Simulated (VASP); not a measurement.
# B2Pt3 (Pmmm) in VASP: single point with PBE

Aim: the single point of B2Pt3 with PBE.

All numbers are computed with VASP 6.6.1; they aren't measurements. Logs are shortened: lines on timing, memory, paths and dates and some standing lists are left out, and cuts for length are marked.

### Step 1. The cell of the first run

The structure is orthorhombic, space group Pmmm (No. 47). Conventional cell: a = 4.489 Å, b = 5.061 Å, c = 5.613 Å, α = 90.00°, β = 90.00°, γ = 90.00°. Within 2.2 Å of B (site symmetry mm2) lie 1 B at 1.67 Å and 1 Pt at 1.97 Å. Pt (site symmetry m2m) has 4 Pt at 2.42 to 2.65 Å and 4 B at 3.27 Å within 3.3 Å. Pt (site symmetry mmm) has 2 B at 1.97 Å and 4 Pt at 2.61 Å within 2.7 Å.

The cell was generated, and may not be a known phase.

### Step 2. Single point, PBE

File INCAR:

```
SYSTEM = B2Pt3
PREC     = Accurate       ! precision mode
ENCUT    = 500            ! plane-wave cutoff, eV
EDIFF    = 1E-6           ! SCF threshold, eV
ISMEAR   = 0              ! smearing method
SIGMA    = 0.2            ! smearing width, eV
LREAL    = .FALSE.        ! projectors in reciprocal space
LASPH    = .TRUE.         ! aspherical terms in the spheres
NELM     = 120            ! most SCF steps
ALGO     = Normal         ! electronic algorithm
ISIF     = 2              ! what is computed and relaxed
LWAVE    = .FALSE.        ! write WAVECAR
LCHARG   = .TRUE.         ! write CHGCAR
GGA      = PE             ! functional
LELF     = .TRUE.         ! ELF
LVHAR    = .TRUE.       
NBANDS   = 26             ! bands
GGA_COMPAT= .FALSE.
```

File KPOINTS:

```
regular mesh
0
G
  5 4 3
  0 0 0
```

File POSCAR:

```
B2Pt3
1.0
    4.4890085910      0.0000000000      0.0000000000
    0.0000000000      5.0610523577      0.0000000000
    0.0000000000      0.0000000000      5.6127665780
B Pt
2 3
Direct
    0.5000000000      0.0000000000      0.8513542191
    0.5000000000      0.0000000000      0.1486457809
    0.0000000000      0.7386826798      0.5000000000
    0.0000000000      0.2613173202      0.5000000000
    0.5000000000      0.0000000000      0.5000000000
```

Potentials or basis: VASP PAW PBE potentials, release 64 (B, Pt).

The run is started by

```
$ cat potpaw_PBE.64/B/POTCAR potpaw_PBE.64/Pt/POTCAR > POTCAR
$ mpirun -np 1 vasp_std > vasp.out
```

OUTCAR:

```text
SYSTEM = B2Pt3
   PREC = Accurate
   ENCUT = 500
   EDIFF = 1E-6
   ISMEAR = 0
   LREAL = .FALSE.
   LASPH = .TRUE.
   NELM = 120
   ISIF = 2
   GGA = PE

 ion  position               nearest neighbor table
   1  0.500  0.000  0.851-   2 1.67   5 1.97
   2  0.500  0.000  0.149-   1 1.67   5 1.97
   3  0.000  0.739  0.500-   4 2.42   5 2.61   5 2.61   4 2.65
   4  0.000  0.261  0.500-   3 2.42   5 2.61   5 2.61   3 2.65
   5  0.500  0.000  0.500-   1 1.97   2 1.97   3 2.61   4 2.61   3 2.61   4 2.61

  LATTYP: Found a simple orthorhombic cell.
 ALAT       =     4.4890085910
 B/A-ratio  =     1.1274320944
 C/A-ratio  =     1.2503354503

  Lattice vectors:

 A1 = (   4.4890085910,   0.0000000000,   0.0000000000)
 A2 = (   0.0000000000,   5.0610523577,   0.0000000000)
 A3 = (   0.0000000000,   0.0000000000,   5.6127665780)

Analysis of symmetry for initial positions (statically):
=====================================================================
 Subroutine PRICEL returns:
 Original cell was already a primitive cell.

 Routine SETGRP: Setting up the symmetry group for a
 simple orthorhombic supercell.

 Subroutine GETGRP returns: Found  8 space group operations
 (whereof  8 operations were pure point group operations)
 out of a pool of  8 trial point group operations.

The static configuration has the point symmetry D_2h.

Analysis of symmetry for dynamics (positions and initial velocities):
=====================================================================
 Subroutine PRICEL returns:
 Original cell was already a primitive cell.

 Routine SETGRP: Setting up the symmetry group for a
 simple orthorhombic supercell.

 Subroutine GETGRP returns: Found  8 space group operations
 (whereof  8 operations were pure point group operations)
 out of a pool of  8 trial point group operations.

The dynamic configuration has the point symmetry D_2h.

 Subroutine INISYM returns: Found  8 space group operations
 (whereof  8 operations are pure point group operations),
 and found     1 'primitive' translations

----------------------------------------------------------------------------------------

                                     Primitive cell

  volume of cell :     127.5170

  direct lattice vectors                    reciprocal lattice vectors
     4.489008591  0.000000000  0.000000000     0.222766337  0.000000000  0.000000000
     0.000000000  5.061052358  0.000000000     0.000000000  0.197587365  0.000000000
     0.000000000  0.000000000  5.612766578     0.000000000  0.000000000  0.178165257

  length of vectors
     4.489008591  5.061052358  5.612766578     0.222766337  0.197587365  0.178165257

  position of ions in fractional coordinates (direct lattice)
     0.500000000  0.000000000  0.851354219
     0.500000000  0.000000000  0.148645781
     0.000000000  0.738682680  0.500000000
     0.000000000  0.261317320  0.500000000
     0.500000000  0.000000000  0.500000000

  ion indices of the primitive-cell ions
   primitive index   ion index
                 1           1
                 2           2
                 3           3
                 4           4
                 5           5

----------------------------------------------------------------------------------------

 KPOINTS: regular mesh

Automatic generation of k-mesh.
 Grid dimensions read from file:
 generate k-points for:    5    4    3

 Generating k-lattice:

  Cartesian coordinates                     Fractional coordinates (reciprocal lattice)
     0.044553267  0.000000000  0.000000000     0.200000000  0.000000000  0.000000000
     0.000000000  0.049396841  0.000000000     0.000000000  0.250000000  0.000000000
     0.000000000  0.000000000  0.059388419     0.000000000  0.000000000  0.333333333

  Length of vectors
     0.044553267  0.049396841  0.059388419

  Shift w.r.t. Gamma in fractional coordinates (k-lattice)
     0.000000000  0.000000000  0.000000000

 Subroutine IBZKPT returns following result:
 ===========================================

 Found     18 irreducible k-points:

 Following reciprocal coordinates:
            Coordinates               Weight
  0.000000  0.000000  0.000000      1.000000
  0.200000  0.000000  0.000000      2.000000
  0.400000  0.000000  0.000000      2.000000
  0.000000  0.250000  0.000000      2.000000
  0.200000  0.250000  0.000000      4.000000
  0.400000  0.250000  0.000000      4.000000
[... 10 lines left out ...]
  0.200000  0.500000  0.333333      4.000000
  0.400000  0.500000  0.333333      4.000000
   k-points           NKPTS =     18   k-points in BZ     NKDIM =     18   number of bands    NBANDS=     26
   number of dos      NEDOS =    301   number of ions     NIONS =      5
   total plane-waves  NPLWV =  60480
   dimension x,y,z NGX =    36 NGY =   40 NGZ =   42
   dimension x,y,z NGXF=    72 NGYF=   80 NGZF=   84
   ions per type =               2   3
   NGX,Y,Z   is equivalent  to a cutoff of  13.33, 13.14, 12.44 a.u.
   NGXF,Y,Z  is equivalent  to a cutoff of  26.66, 26.28, 24.88 a.u.
 SYSTEM =  B2Pt3
   PREC   = accura    normal or accurate (medium, high low for compatibility)
   ISTART =      0    job   : 0-new  1-cont  2-samecut
   ICHARG =      2    charge: 1-file 2-atom 10-const
   ISPIN  =      1    spin polarized calculation?
   LNONCOLLINEAR =      F non collinear calculations
   LSORBIT =      F    spin-orbit coupling
   LASPH  =      T    aspherical Exc in radial PAW
   ENCUT  =  500.0 eV  36.75 Ry    6.06 a.u.   8.18  9.23 10.23*2*pi/ulx,y,z
   NELM   =    120;   NELMIN=  2; NELMDL= -5     # of ELM steps
   EDIFF  = 0.1E-05   stopping-criterion for ELM
   LREAL  =      F    real-space projection
   EDIFFG = 0.1E-04   stopping-criterion for IOM
   NSW    =      0    number of steps for IOM
   IBRION =     -1    ionic relax: 0-MD 1-quasi-New 2-CG
   NFREE  =      0    steps in history (QN), initial steepest desc. (CG)
   ISIF   =      2    stress and relaxation
   ISYM   =      2    0-nonsym 1-usesym 2-fastsym
   POTIM  = 0.5000    time-step for ionic-motion
   TEBEG  =    0.0;   TEEND  =   0.0 temperature during run
   PSTRESS=    0.0 pullay stress
   NELECT =      36.0000    total number of electrons
   NUPDOWN=      -1.0000    fix difference up-down
   EMIN   =  10.00;   EMAX   =-10.00  energy-range for DOS
   EFERMI =   0.00;   METHOD = LEGACY
   ISMEAR =     0;   SIGMA  =   0.20  broadening in eV -4-tet -1-fermi 0-gaus
   EFERMI_NEDOS =   21; number of points for ismear=-14 and -15
   IALGO  =     38    algorithm
   IMIX   =      4    mixing-type and parameters
     AMIX     =   0.40;   BMIX     =  1.00
     AMIX_MAG =   1.60;   BMIX_MAG =  1.00
  volume/ion in A,a.u.               =      25.50       172.11
  Fermi-wavevector in a.u.,A,eV,Ry     =   1.073955  2.029481 15.692691  1.153380
  Thomas-Fermi vector in A             =   2.209770
   LORBIT       =      0    0 simple, 1 ext, 2 COOP (PROOUT), +10 PAW based schemes
   GGA     = PE    functional components
   LHFCALC =     F    Hartree Fock is set to
   AEXX    =    0.0000 exact exchange contribution
   IVDW    =     0    specifies the selected vdW correction
   LEPSILON=     F    determine dielectric tensor
   LRPA    =     F    only Hartree local field effects (RPA)
 non-spin polarized calculation
 Gauss-broadening in eV      SIGMA  =   0.20
  energy-cutoff  :      500.00
  volume of cell :      127.52
 maximum number of plane-waves:      3254
 NGX is ok and might be reduce to    36
   NGX = 17   NGY = 19   NGZ = 21

 number of electron      36.0000005 magnetization

 Free energy of the ion-electron system (eV)
  ---------------------------------------------------
  ext. energy  EPLUGINS =         0.00000000
  ---------------------------------------------------
  free energy    TOTEN  =       -25.16131882 eV

  energy without entropy =      -25.06860015  energy(sigma->0) =      -25.11495949

 E-fermi :   1.8634     XC(G=0):  -8.4096

 val. band max:        1.8583670013   @ k =   0.2000   0.2500   0.0000
 cond. band min:       1.8677973748   @ k =   0.4000   0.5000   0.3333
 fundamental gap:      0.0094303736
 Fermi energy:         1.8634423793

 k-point     1 :       0.0000    0.0000    0.0000
  band No.  band energies     occupation
      1      -6.9530      2.00000
      2      -5.1611      2.00000
      3      -3.5214      2.00000
      4      -2.9768      2.00000
      5      -2.7215      2.00000
      6      -2.4725      2.00000
[... 18 lines left out ...]
     25       7.8198      0.00000
     26       7.9784      0.00000

 k-point     2 :       0.2000    0.0000    0.0000
  band No.  band energies     occupation
      1      -6.8606      2.00000
      2      -5.0236      2.00000
      3      -3.5288      2.00000
      4      -3.1779      2.00000
      5      -2.8395      2.00000
      6      -2.5309      2.00000
[... 18 lines left out ...]
     25       7.9386      0.00000
     26       8.5846      0.00000

 k-point     3 :       0.4000    0.0000    0.0000
  band No.  band energies     occupation
      1      -6.7085      2.00000
      2      -4.6451      2.00000
      3      -3.9737      2.00000
      4      -3.4456      2.00000
      5      -2.9701      2.00000
      6      -2.9635      2.00000
[... 18 lines left out ...]
     25       7.8316      0.00000
     26       9.0443      0.00000

 k-point     4 :       0.0000    0.2500    0.0000
  band No.  band energies     occupation
      1      -6.8908      2.00000
      2      -4.6375      2.00000
      3      -3.4984      2.00000
      4      -2.7124      2.00000
      5      -2.6861      2.00000
      6      -2.4316      2.00000
[... 18 lines left out ...]
     25       7.8298      0.00000
     26       8.2235      0.00000
[... 322 lines left out ...]
      1      -6.3497      2.00000
      2      -4.9222      2.00000
      3      -3.9501      2.00000
      4      -2.7897      2.00000
      5      -2.4171      2.00000
      6      -2.0782      2.00000
[... 18 lines left out ...]
     25       8.0561      0.00000
     26       8.1371      0.00000

 k-point    17 :       0.2000    0.5000    0.3333
  band No.  band energies     occupation
      1      -6.2935      2.00000
      2      -4.8782      2.00000
      3      -3.8560      2.00000
      4      -2.8347      2.00000
      5      -2.8328      2.00000
      6      -2.2114      2.00000
[... 18 lines left out ...]
     25       7.5669      0.00000
     26       8.8172      0.00000

 k-point    18 :       0.4000    0.5000    0.3333
  band No.  band energies     occupation
      1      -6.2012      2.00000
      2      -4.8117      2.00000
      3      -3.6952      2.00000
      4      -3.1747      2.00000
      5      -2.9100      2.00000
      6      -2.3989      2.00000
[... 18 lines left out ...]
     25       7.1091      0.00000
     26       8.1207      0.00000

------------------------ aborting loop because EDIFF is reached ----------------------------------------

  FORCE on cell =-STRESS in cart. coord.  units (eV):
  Direction    XX          YY          ZZ          XY          YZ          ZX
  --------------------------------------------------------------------------------------
  -------------------------------------------------------------------------------------
  Total       -0.2457734     -0.2046654     -0.0729165     -0.0000000      0.0000000      0.0000000
  in kB       -3.0879996     -2.5715010     -0.9161538     -0.0000000      0.0000000      0.0000000
  external PRESSURE =      -2.1918848 kB  Pullay stress =       0.0000000 kB

 VOLUME and BASIS-vectors are now :
 -----------------------------------------------------------------------------
  energy-cutoff  :      500.00
  volume of cell :      127.52
      direct lattice vectors                 reciprocal lattice vectors
     4.489008591  0.000000000  0.000000000     0.222766337  0.000000000  0.000000000
     0.000000000  5.061052358  0.000000000     0.000000000  0.197587365  0.000000000
     0.000000000  0.000000000  5.612766578     0.000000000  0.000000000  0.178165257

 POSITION                                       TOTAL-FORCE (eV/Angst)
 -----------------------------------------------------------------------------------
      2.24450      0.00000      4.77845        -0.000000      0.000000     -0.006337
      2.24450      0.00000      0.83431        -0.000000      0.000000      0.006337
      0.00000      3.73851      2.80638        -0.000000      0.016038      0.000000
      0.00000      1.32254      2.80638         0.000000     -0.016038     -0.000000
      2.24450      0.00000      2.80638        -0.000000      0.000000      0.000000
 -----------------------------------------------------------------------------------
    total drift:                                0.000000     -0.000000      0.000000

  FREE ENERGIE OF THE ION-ELECTRON SYSTEM (eV)
  ---------------------------------------------------
  free  energy   TOTEN  =       -25.1613188198 eV

  energy  without entropy=      -25.0686001520  energy(sigma->0) =      -25.11495949
```

Wall time 56 s (1 thread of Intel Xeon 8481C, shared host); peak memory 0.25 GiB.

What came out:

* Free energy: -25.1613 eV
* Pressure: -0.2 GPa
* Largest force: 0.016 eV/Å
* Band gap on the k mesh: zero (bands 18 and 19 overlap by 1.01 eV)

Forces in eV/Å, atoms in the order of the input:
```
B    0.000  0.000 -0.006
B    0.000  0.000  0.006
Pt   0.000  0.016  0.000
Pt   0.000 -0.016  0.000
Pt   0.000  0.000  0.000
```

Stress tensor (GPa, compression positive):
```
-0.31  0.00  0.00
 0.00 -0.26  0.00
 0.00  0.00 -0.09
```

Levels at points of the mesh, in eV from the Fermi level:
```csv
k point,band 14,band 15,band 16,band 17,band 18,band 19,band 20,band 21,band 22,band 23
"(0.00, 0.00, 0.00)",-1.23,-1.07,-0.91,-0.26,0.14,0.43,0.74,2.38,4.85,4.98
"(0.00, 0.50, 0.00)",-1.73,-1.70,-1.20,-1.13,-1.00,-0.52,0.18,0.80,4.56,5.98
```

Caveat: the k points lie up to 0.37 Å⁻¹ apart, too coarse for converged energies and pressures of a metal; spin-orbit coupling is left out, which moves the levels of the heavy elements.
